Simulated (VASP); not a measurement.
InP (zinc blende) is relaxed at rising pressure, each step from the one before. Symmetry mostly holds the structure type, and other phases were not tried. The mesh follows the cell, and a change of mesh leaves a small step in the series.

Data:

Space group F-43m (No. 216); a = b = c = 5.8775 Å, α = β = γ = 90.00°

| atom | site | symmetry | x | y | z |
|---|---|---|---|---|---|
| In | 4a | -43m | 0.0000 | 0.0000 | 0.0000 |
| P | 4d | -43m | 0.7500 | 0.7500 | 0.7500 |
(The calculation used a cell of 2 atoms; values per cell refer to that cell.)

Method: PBEsol GGA, VASP's PBE PAW potentials (set 64) (plane waves; VASP). Run with 500 eV cut-off, 8×8×8 Γ-centred mesh, Gaussian smearing of 0.050 eV, potentials In_d P.

```csv
P (GPa),V (Å³/atom),H − H(0) (eV/atom),space group,k-mesh
0,25.38,0.000,F-43m,8×8×8
5,23.81,0.766,F-43m,8×8×8
10,22.64,1.490,F-43m,8×8×8
20,20.93,2.847,F-43m,8×8×8
30,19.70,4.113,F-43m,8×8×8
45,18.32,5.890,F-43m,9×9×9
```

Pressures at which the relaxation failed are left out.

The compound is InP in the zinc blende structure.
